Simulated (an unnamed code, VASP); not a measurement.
**Cross-check of CeCl between VASP and the unnamed code**

Aim: how closely do two programs agree when they are given the same cell, functional and k mesh? The cell is invented: As first built, before any earlier steps moved the atoms (in the runner's words): it takes the SmI structure with all of its atoms replaced by other elements, volume scaled by an estimate. It may not be a known or stable phase. The cell is taken from a series of VASP runs on this material, whose earlier steps may have relaxed, scaled or displaced it; both programs get it as it stands. Other levels of theory on this material are compared in a session of their own.

Program: the unnamed code. Level of theory: plane waves, with VASP 6.6.1 beside it; band structure at PBE, spin-orbit coupling. Results are calculated unless marked as measured.

In doubt: a part-filled 4f shell, where there is one, can sit in one of many states, so energies may not be the lowest and differences between runs may mislead; derivatives with an open 4f shell can jump between states, which bears on forces and vibrations.

## 1. The structure

It takes space group P-6m2 (No. 187, hexagonal). Conventional cell: a = 3.511 Å, b = 3.511 Å, c = 4.466 Å, α = 90.00°, β = 90.00°, γ = 120.00°. Nearest to Ce lie 6 Cl at 3.02 Å. Cl has 6 Ce at 3.02 Å nearest. As first built, before any earlier steps moved the atoms (in the runner's words): sites of the SmI structure (space group 187) filled with other elements, volume scaled by an estimate. Farther neighbours and most contacts between anions are not listed.

Coordinates:

```cif
data_structure
_symmetry_space_group_name_H-M 'P 1'
_symmetry_Int_Tables_number 1
_cell_length_a 3.5112
_cell_length_b 3.5112
_cell_length_c 4.4659
_cell_angle_alpha 90.000
_cell_angle_beta 90.000
_cell_angle_gamma 120.000
_cell_volume 47.68
loop_
_atom_site_label
_atom_site_type_symbol
_atom_site_fract_x
_atom_site_fract_y
_atom_site_fract_z
_atom_site_occupancy
Ce1 Ce 0.00000 0.00000 0.00000 1
Cl2 Cl 0.33333 0.66667 0.50000 1
```

## 2. The unnamed code: band structure, PBE, spin-orbit coupling

The unnamed code runs on its fully relativistic PAW (standard-fr) files.

A single point gives forces, pressure and levels at one fixed geometry, so differences don't come from the geometry; what else differs is listed under the comparison.

Contents of input.yaml:

```yaml
crystal:
  lattice:
    - [3.5112017137, 0.0, 0.0]
    - [-1.7556008568, 3.0407899283, 0.0]
    - [0.0, 0.0, 4.4659431166]
  atoms:
    - { symbol: Ce, position: [0.0, 0.0, 0.0], spin: 1.0, spin_axis: [0.707, 0.707, 0.0] }
    - { symbol: Cl, position: [0.33333333, 0.66666667, 0.5] }
hamiltonian:
  xc: pbe
  pseudopotentials: { kind: paw_fr }
magnetization:
  noncollinear: true
  spin_orbit: true
kpoints:
  mp_grid: { grid: [7, 7, 5] }
  band_path:
    path:
      - [0.0, 0.0, 0.0]
      - [0.13333, 0.0, 0.0]
      - [0.3, 0.0, 0.0]
      - [0.46667, 0.0, 0.0]
      - [0.46667, 0.06667, 0.0]
      - [0.41111, 0.17778, 0.0]
      - [0.35556, 0.28889, 0.0]
      - [0.28889, 0.28889, 0.0]
      - [0.17778, 0.17778, 0.0]
      - [0.06667, 0.06667, 0.0]
      - [0.0, 0.0, 0.03333]
      - [0.0, 0.0, 0.2]
      - [0.0, 0.0, 0.36667]
      - [0.0, 0.0, 0.5]
      - [0.16667, 0.0, 0.5]
      - [0.3, 0.0, 0.5]
      - [0.46667, 0.0, 0.5]
      - [0.46667, 0.06667, 0.5]
      - [0.41111, 0.17778, 0.5]
      - [0.35556, 0.28889, 0.5]
      - [0.28889, 0.28889, 0.5]
      - [0.17778, 0.17778, 0.5]
      - [0.06667, 0.06667, 0.5]
      - [0.5, 0.0, 0.46667]
      - [0.5, 0.0, 0.3]
      - [0.5, 0.0, 0.13333]
      - [0.33333, 0.33333, 0.0]
      - [0.33333, 0.33333, 0.16667]
      - [0.33333, 0.33333, 0.33333]
      - [0.33333, 0.33333, 0.5]
    npoints: 1
scf:
  occupations: { method: gaussian, width: 0.02 }
  n_extra_bands: 14
output:
  forces: true
  stress: true
  eigenvalues: true
```

Command:

```console
dft run input.yaml --threads 2 --pin off --max-ram 4608MiB --backend cpu --events-out ev --progress --plain --runs-dir out
```

Numbers of over 12 decimals in the logs are rounded to 6 here.

The program printed:

```text
Warning: output.stress: scf.convergence.dr2_threshold = 1e-7 eV (the SCF's general default) is looser than the 2e-10 eV advised for a printed stress (1e-10 eV for each atom of the cell: 2). What an SCF threshold leaves in a stress goes as its square root, and in the free energy as the threshold itself, and one threshold admits the most on a small cell: [figures from the program's tests cut] Set scf.convergence.dr2_threshold to 2e-10 eV or tighter. The threshold is an SCF's pass mark: one that does not reach it within its budget of iterations ends unconverged, or closes short of it on a stop that the run arms, and scf.convergence.dr2_threshold's page says what that costs each kind of run
scf.n_extra_bands = 14 over 19 filled bands (N_el = 19.0): the run solves 33 bands
Engine: dft, aarch64-unknown-linux-gnu
Pseudopotentials: kind: paw_fr
Pseudopotential: Ce, paw_fr, valence charge 12, recommended cutoff 420 eV (normal), Ce.paw#standard-fr
Pseudopotential: Cl, paw_fr, valence charge 7, recommended cutoff 420 eV (normal), Cl.paw#standard-fr
Functional definition: PBE
  parameter kappa = 0.804
  parameter beta = 0.066725
  exchange = pbe_x(kappa = kappa, mu = beta*pi^2/3)
  correlation = pbe_c(beta = beta)
Crystal: 2 atoms, lattice volume = 47.682 Å³
Basis set: ecut = 420 eV, 945 PW (Γ), exchange–correlation on 48×48×60 points (8 copies of the dense FFT grid, shifted against one another)
Bands: 33, of which v1, the nominal top of the filled ones, is band 19 counted from 1 (18 counted from 0)
Symmetry: 1 space group operations + 1 with time reversal
Magnetic group: BNS 6.20 (UNI 27), of the structure as read, at distance tolerance 3.6e-5 Å
k-points: 125 of 245 (time reversal used)
Projection manifold: j_resolved (fully-relativistic pseudo-atomic orbitals)
Non-local potential: Ce, projectors of the file, l = 0: 3, l = 1: 4, l = 2: 4, l = 3: 6
Non-local potential: Cl, projectors of the file, l = 0: 2, l = 1: 4, l = 2: 4
PAW form: soft (Blöchl's): semilocal exchange-correlation on the pseudo side does not see the compensation charge
PAW one-centre angular grid: Ce, 590 points (default); XC on 64 Gauss nodes
PAW one-centre angular grid: Cl, 110 points (default); XC on 64 Gauss nodes
Initial density: superposition of atomic densities (chi_scale 0.1, normalization cell, long waves kept (reshape's long-wave potential 0.00 eV rms))
Starting moments: Σ|m| = 1 μB on 1 of 2 sites
Initial wavefunctions: pseudopotential atomic-orbital guess
Functional: x = pbe(κ = 0.804, μ = 0.219515), c = pbe(β = 0.066725)
SCF iter   1: F=—  HF=-7667.270318 eV  |F-HF|=—  |Δ(HF+E_count)|=         —  Δρ=1.75e-1  dr2=1.22e1  dr2_m=1.24e-1  ethr=3.10e-3  |M|=4.38e-1 ∫|m|=4.99e-1 μB  |m|>n=0.0e0 m-floor=0.0e0 τ_xc=1.9e-15 mc-row=0.0e0  β_m=0.30  ⟨swp⟩=5.6  Hψ=20594  notcnv=0
preconditioner: auto → none  [metal: Δε(μ)=0.005 eV  Ē_g=11.284 eV  σ=0.020 eV  W_gap=0.14  n_scr=8 (ndim 8)  ℏωp=22.2 eV  f_vac=0.001  D(μ)=3.11/eV (n_scr^D=22)  sad-step TF]
SCF iter   2: F=—  HF=-7665.222182 eV  |F-HF|=—  |Δ(HF+E_count)|=    2.05e0  Δρ=8.62e-2  dr2=5.26e0  dr2_m=2.33e-1  ethr=3.10e-3  |M|=7.52e-1 ∫|m|=7.92e-1 μB  |m|>n=0.0e0 m-floor=0.0e0 τ_xc=1.9e-4 mc-row=0.0e0  β_m=0.30  ⟨swp⟩=3.7  Hψ=9432  notcnv=0  defer=1004
SCF iter   3: F=—  HF=-7664.029099 eV  |F-HF|=—  |Δ(HF+E_count)|=    1.19e0  Δρ=8.88e-2  dr2=2.72e0  dr2_m=3.87e-2  ethr=3.10e-3  |M|=5.42e-1 ∫|m|=5.45e-1 μB  |m|>n=0.0e0 m-floor=0.0e0 τ_xc=8.0e-4 mc-row=0.0e0  β_m=0.30  ⟨swp⟩=4.9  Hψ=12460  notcnv=0  defer=790
SCF iter   4: F=—  HF=-7663.665723 eV  |F-HF|=—  |Δ(HF+E_count)|=   3.63e-1  Δρ=4.15e-2  dr2=3.53e-1  dr2_m=3.76e-1  ethr=3.10e-3  |M|=1.01e0 ∫|m|=1.03e0 μB  |m|>n=0.0e0 m-floor=0.0e0 τ_xc=6.2e-4 mc-row=0.0e0  β_m=1.00  ⟨swp⟩=3.9  Hψ=9220  notcnv=0  defer=962
SCF iter   5: F=—  HF=-7663.598874 eV  |F-HF|=—  |Δ(HF+E_count)|=   6.68e-2  Δρ=2.26e-2  dr2=1.93e-1  dr2_m=5.26e-2  ethr=1.86e-3  |M|=8.43e-1 ∫|m|=8.50e-1 μB  |m|>n=0.0e0 m-floor=0.0e0 τ_xc=2.0e-3 mc-row=0.0e0  β_m=0.30  ⟨swp⟩=3.5  Hψ=9378  notcnv=0  defer=799
SCF iter   6: F=—  HF=-7663.637502 eV  |F-HF|=—  |Δ(HF+E_count)|=   3.86e-2  Δρ=9.75e-3  dr2=2.26e-2  dr2_m=7.24e-3  ethr=1.02e-3  |M|=8.65e-1 ∫|m|=8.75e-1 μB  |m|>n=0.0e0 m-floor=0.0e0 τ_xc=9.0e-4 mc-row=0.0e0  β_m=1.00  ⟨swp⟩=3.1  Hψ=4918  notcnv=0  defer=795
SCF iter   7: F=—  HF=-7663.649031 eV  |F-HF|=—  |Δ(HF+E_count)|=   1.15e-2  Δρ=1.02e-2  dr2=1.16e-2  dr2_m=2.28e-2  ethr=1.19e-4  |M|=9.89e-1 ∫|m|=9.97e-1 μB  |m|>n=0.0e0 m-floor=0.0e0 τ_xc=8.7e-4 mc-row=0.0e0  β_m=1.00  ⟨swp⟩=5.7  Hψ=8878  notcnv=0  defer=805
SCF iter   8: F=—  HF=-7663.650059 eV  |F-HF|=—  |Δ(HF+E_count)|=   1.03e-3  Δρ=7.66e-3  dr2=2.15e-2  dr2_m=6.22e-3  ethr=6.13e-5  |M|=1.05e0 ∫|m|=1.06e0 μB  |m|>n=0.0e0 m-floor=0.0e0 τ_xc=1.3e-3 mc-row=0.0e0  β_m=1.00  ⟨swp⟩=3.8  Hψ=6413  notcnv=0  defer=777
SCF iter   9: F=—  HF=-7663.654026 eV  |F-HF|=—  |Δ(HF+E_count)|=   3.97e-3  Δρ=2.19e-3  dr2=1.75e-4  dr2_m=1.07e-3  ethr=6.13e-5  |M|=1.03e0 ∫|m|=1.04e0 μB  |m|>n=0.0e0 m-floor=0.0e0 τ_xc=1.6e-3 mc-row=0.0e0  β_m=0.30  ⟨swp⟩=5.6  Hψ=8034  notcnv=0  defer=787
SCF iter  10: F=—  HF=-7663.664168 eV  |F-HF|=—  |Δ(HF+E_count)|=   1.01e-2  Δρ=1.49e-3  dr2=1.50e-4  dr2_m=4.93e-4  ethr=9.22e-7  |M|=1.05e0 ∫|m|=1.06e0 μB  |m|>n=0.0e0 m-floor=0.0e0 τ_xc=1.4e-3 mc-row=0.0e0  β_m=1.00  ⟨swp⟩=3.5  Hψ=9594  notcnv=0  defer=787
[...]
spin-set hold released at iteration 16 (site moments' squared step at or under half its running peak, from the soft ceiling on): the magnetisation degrees of freedom join the quasi-Newton model from the next iteration; the mixer history was flushed
[...]
SCF iter  26: F=—  HF=-7663.678519 eV  |F-HF|=—  |Δ(HF+E_count)|=   1.88e-6  Δρ=1.77e-5  dr2=6.96e-8  dr2_m=9.29e-8  ethr=2.23e-10  |M|=1.07e0 ∫|m|=1.08e0 μB  |m|>n=0.0e0 m-floor=0.0e0 τ_xc=3.0e-3 mc-row=0.0e0  β_m=0.13  ⟨swp⟩=8.4  Hψ=22575  notcnv=0
SCF iter  27: F=—  HF=-7663.678520 eV  |F-HF|=—  |Δ(HF+E_count)|=   8.19e-7  Δρ=1.61e-5  dr2=5.66e-9  dr2_m=7.08e-8  ethr=2.23e-10  |M|=1.07e0 ∫|m|=1.08e0 μB  |m|>n=0.0e0 m-floor=0.0e0 τ_xc=3.0e-3 mc-row=0.0e0  β_m=0.77  ⟨swp⟩=8.0  Hψ=20315  notcnv=0
SCF iter  28: F=—  HF=-7663.678523 eV  |F-HF|=—  |Δ(HF+E_count)|=   3.00e-6  Δρ=1.46e-5  dr2=2.16e-8  dr2_m=5.69e-8  ethr=2.98e-11  |M|=1.07e0 ∫|m|=1.08e0 μB  |m|>n=0.0e0 m-floor=0.0e0 τ_xc=3.0e-3 mc-row=0.0e0  β_m=0.29  ⟨swp⟩=9.8  Hψ=24522  notcnv=0
SCF iter  29: F=—  HF=-7663.678525 eV  |F-HF|=—  |Δ(HF+E_count)|=   1.63e-6  Δρ=1.23e-5  dr2=2.38e-8  dr2_m=3.00e-8  ethr=2.98e-11  |M|=1.07e0 ∫|m|=1.08e0 μB  |m|>n=0.0e0 m-floor=0.0e0 τ_xc=3.0e-3 mc-row=0.0e0  β_m=0.54  ⟨swp⟩=8.4  Hψ=22693  notcnv=0
SCF iter  30: F=—  HF=-7663.678527 eV  |F-HF|=—  |Δ(HF+E_count)|=   2.54e-6  Δρ=1.17e-5  dr2=1.97e-8  dr2_m=3.48e-8  ethr=2.98e-11  |M|=1.07e0 ∫|m|=1.08e0 μB  |m|>n=0.0e0 m-floor=0.0e0 τ_xc=3.0e-3 mc-row=0.0e0  β_m=0.84  ⟨swp⟩=10.2  Hψ=25847  notcnv=0
SCF iter  31: F=—  HF=-7663.678528 eV  |F-HF|=—  |Δ(HF+E_count)|=   1.01e-6  Δρ=2.59e-5  dr2=4.83e-8  dr2_m=1.25e-7  ethr=2.98e-11  |M|=1.07e0 ∫|m|=1.08e0 μB  |m|>n=0.0e0 m-floor=0.0e0 τ_xc=3.0e-3 mc-row=0.0e0  β_m=0.92  ⟨swp⟩=10.5  Hψ=26347  notcnv=0  recentre
SCF iter  32: F=—  HF=-7663.678528 eV  |F-HF|=—  |Δ(HF+E_count)|=   5.72e-8  Δρ=2.05e-5  dr2=1.98e-7  dr2_m=2.47e-8  ethr=2.98e-11  |M|=1.07e0 ∫|m|=1.08e0 μB  |m|>n=0.0e0 m-floor=0.0e0 τ_xc=3.0e-3 mc-row=0.0e0  β_m=0.75  ⟨swp⟩=9.9  Hψ=25309  notcnv=0
SCF iter  33: F=—  HF=-7663.678528 eV  |F-HF|=—  |Δ(HF+E_count)|=   2.56e-7  Δρ=3.55e-5  dr2=6.27e-7  dr2_m=4.09e-8  ethr=2.98e-11  |M|=1.07e0 ∫|m|=1.08e0 μB  |m|>n=0.0e0 m-floor=0.0e0 τ_xc=3.0e-3 mc-row=0.0e0  β_m=0.50  ⟨swp⟩=4.3  Hψ=10352  notcnv=0  recentre
SCF iter  34: F=—  HF=-7663.678528 eV  |F-HF|=—  |Δ(HF+E_count)|=   2.02e-8  Δρ=7.93e-6  dr2=2.93e-8  dr2_m=5.61e-9  ethr=2.98e-11  |M|=1.07e0 ∫|m|=1.08e0 μB  |m|>n=0.0e0 m-floor=0.0e0 τ_xc=3.0e-3 mc-row=0.0e0  β_m=0.65  ⟨swp⟩=5.1  Hψ=19662  notcnv=0
SCF iter  35: F=-7663.678528 eV  HF=-7663.678528 eV  |F-HF|=4.73e-10  |Δ(HF+E_count)|=   4.92e-8  Δρ=2.26e-6  dr2=2.28e-9  dr2_m=5.71e-10  ethr=2.98e-11  |M|=1.07e0 ∫|m|=1.08e0 μB  |m|>n=0.0e0 m-floor=0.0e0 τ_xc=3.0e-3 mc-row=0.0e0  ⟨swp⟩=8.0  Hψ=20765  notcnv=0
SCF 1 converged in 35 iterations: F = -7663.678528 eV  dr2 = 2.28e-9
  greatest PAW one-centre occupation: 0.975 electrons in one spin orbital (limit 2), on the Ce atom at site 0 (counted from 0), in its partial waves of l = 0
NSCF: frozen V_eff on 30 k-points
SCF converged after 35 iterations
Magnetization: |M| = 1.0698 μB,  M = (+0.9251, +0.5372, +0.0000) μB
Absolute magnetization: 1.0854 μB (∫|m|, with the PAW one-centre terms)
Moment direction: turned by 0.2563 rad
  site 0: m = (+0.7646, +0.4440, +0.0000) μB, |m| = 0.8841 μB  (R = 1.24 Å)
  site 1: m = (+0.0097, +0.0056, +0.0000) μB, |m| = 0.0112 μB  (R = 1.24 Å)
Free energy (F): -7663.678528 eV
Harris-Foulkes:  -7663.678528 eV  (|F-HF|=4.73e-10)
Internal energy: -7663.677771 eV  (E = F + TS)
E sigma→0 (E₀):  -7663.678150 eV
Entropy (-TS):   -0.000757 eV (-0.379 meV/atom)
Fermi energy:    12.923247 eV
--- Per-component energies (eV) ---
  E_band       = -5.138047
  E_kinetic    = 530.205802
  E_local      = -542.372885  (includes V_loc(G=0)·N_el)
  E_nonlocal   = -5.415397
  E_hartree    = 172.470280
  E_xc         = -328.971541
  E_vxc        = -368.307281  (∫ρ·V_xc dr)
  E_paw        = -6146.553528  (= ΣΔE_a)
  E_vpaw       = 35.811740  (= ΣTr[D̂ρ^β])
  E_aug_tail   = 0.000090  (compensation charges beyond the density's cutoff)
  E_ewald      = -1343.040592
  E_smearing   = -0.000757  (= −TS)
  E_closure    = -0.000000  (closes the sum)
  Σ components = -7663.678528   (vs F -7663.678528, Δ=0.00e0)
--- Forces (eV/Å), atoms counted from 1 ---
  atom   1  Ce    -0.00354742    -0.00204608     0.00000000
  atom   2  Cl     0.00354797     0.00204561     0.00000000
  max |Σ_I F_I| component: 5.48e-7 eV/Å
--- Stress (GPa, compression-positive) ---
        0.262558      -0.043653       0.000000
       -0.043607       0.312232       0.000000
        0.000000       0.000000       0.467036
  P = ⅓ Tr σ = 0.3473 GPa (3.473 kbar)
--- Band table (eV; the first three rows and the last of 125) ---
  k-point 0: bands = [... 15 lower, 8.0552, 10.7283, 10.9842, 12.5228, 13.0012, 13.0531, 13.0642, 13.1189, ... 10 higher]
  k-point 1: bands = [... 15 lower, 8.0413, 11.2061, 11.4535, 12.5716, 13.0210, 13.0464, 13.1084, 13.1840, ... 10 higher]
  k-point 2: bands = [... 15 lower, 8.0144, 11.9513, 12.2039, 12.6734, 12.8917, 13.1472, 13.2073, 13.3130, ... 10 higher]
  k-point 124: bands = [... 15 lower, 7.3607, 12.0202, 12.3405, 12.8370, 13.0006, 13.1423, 13.2225, 13.3238, ... 10 higher]
```

Run time: 6.6 min. Hardware: 2 threads of Arm Neoverse V1, shared host; peak memory 0.73 GiB; 5.8 min of CPU time.

Reading the cycles: dr2 is the Hartree energy of the density residual (eV), the measure of convergence; HF is the Harris–Foulkes estimate of the energy, which meets the free energy F at convergence.

(Part 1 of 2 ends here.)

[Lines on the potential files, build, host, timing and source positions are cut from VASP's logs without a mark.]

[Logs are printed without paths, hosts, clocks, repeated set-up lines and the standing remarks that a program may print on its own settings, such as how far it seeks lower states.]

[Hosts, paths, dates, database ids (printed as entryN), source tags and the programs' standing remarks are cut or masked in the printed files.]
